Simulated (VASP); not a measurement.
These are PBEsol GGA, VASP's PBE PAW potentials (set 64) (plane waves; VASP) values and carry that method's errors.

Input for VASP

File KPOINTS:
```
Automatic mesh
0
Gamma
8 8 8
0 0 0
```

### INCAR
```
ALGO  =  Normal
EDIFF  =  1E-6
ENCUT  =  300
GGA  =  PS
ISIF  =  2
ISMEAR  =  -1
LASPH  =  T
LCHARG  =  F
LREAL  =  F
LWAVE  =  F
NELM  =  100
PREC  =  Accurate
SIGMA  =  0.02
SYSTEM  =  NaCl
```

**POSCAR**
```
NaCl
1
    0.0000000000     2.7507570000     2.7507570000
    2.7507570000     0.0000000000     2.7507570000
    2.7507570000     2.7507570000     0.0000000000
Na Cl
1 1
Direct
  0.0000000000   0.0000000000   0.0000000000
  0.5000000000   0.5000000000   0.5000000000
```

POTCAR, in this order: Na_pv Cl (PBE.64 set). Program: vasp_std.

The resulting files:

**OSZICAR**
```
       N       E                     dE             d eps       ncg     rms          rms(c)
DAV:   1     0.613668011460E+02    0.61367E+02   -0.57829E+03   689   0.904E+02
DAV:   2    -0.265006676617E+01   -0.64017E+02   -0.59912E+02   706   0.214E+02
DAV:   3    -0.706455350394E+01   -0.44145E+01   -0.43932E+01   752   0.600E+01
DAV:   4    -0.713461874182E+01   -0.70065E-01   -0.70029E-01   736   0.823E+00
DAV:   5    -0.713625704355E+01   -0.16383E-02   -0.16382E-02   780   0.120E+00    0.201E+00
DAV:   6    -0.699053177031E+01    0.14573E+00   -0.28207E-01   755   0.436E+00    0.149E+00
DAV:   7    -0.697986578497E+01    0.10666E-01   -0.67378E-02   858   0.205E+00    0.956E-01
DAV:   8    -0.698281463542E+01   -0.29489E-02   -0.63032E-03   680   0.924E-01    0.215E-01
DAV:   9    -0.698277017349E+01    0.44462E-04   -0.15217E-04   773   0.119E-01    0.113E-01
DAV:  10    -0.698283063895E+01   -0.60465E-04   -0.15559E-04   674   0.105E-01    0.324E-02
DAV:  11    -0.698282553355E+01    0.51054E-05   -0.13667E-05   746   0.341E-02    0.701E-03
DAV:  12    -0.698282550113E+01    0.32418E-07   -0.10038E-06   632   0.836E-03
   1 F= -.69828255E+01 E0= -.69828255E+01  d E =-.162167E-10
```

File OUTCAR:
```
------------------------ aborting loop because EDIFF is reached ----------------------------------------
  FORCE on cell =-STRESS in cart. coord.  units (eV):
  Direction    XX          YY          ZZ          XY          YZ          ZX
  --------------------------------------------------------------------------------------
  Total        0.3621144      0.3621144      0.3621144      0.0000000     -0.0000000      0.0000000
  in kB       13.9370115     13.9370115     13.9370115      0.0000000     -0.0000000      0.0000000
  external PRESSURE =      13.9370115 kB  Pullay stress =       0.0000000 kB
  volume of cell :       41.63
      direct lattice vectors                 reciprocal lattice vectors
     0.000000000  2.750757000  2.750757000    -0.181768146  0.181768146  0.181768146
     2.750757000  0.000000000  2.750757000     0.181768146 -0.181768146  0.181768146
     2.750757000  2.750757000  0.000000000     0.181768146  0.181768146 -0.181768146
  FREE ENERGIE OF THE ION-ELECTRON SYSTEM (eV)
  ---------------------------------------------------
  free  energy   TOTEN  =        -6.9828255011 eV

  energy  without entropy=       -6.9828255011  energy(sigma->0) =       -6.98282550
```
(Selected blocks of OUTCAR.)

At this cut-off the stress carries a Pulay error, which pulls relaxed volumes low.

The structure is rock-salt NaCl from a computed database's entry, with the cell rescaled. It was not relaxed at this level, and the positive pressure shows that it is compressed. The run is one of a series of settings (GGA = PS against the base run), some of them coarse on purpose.
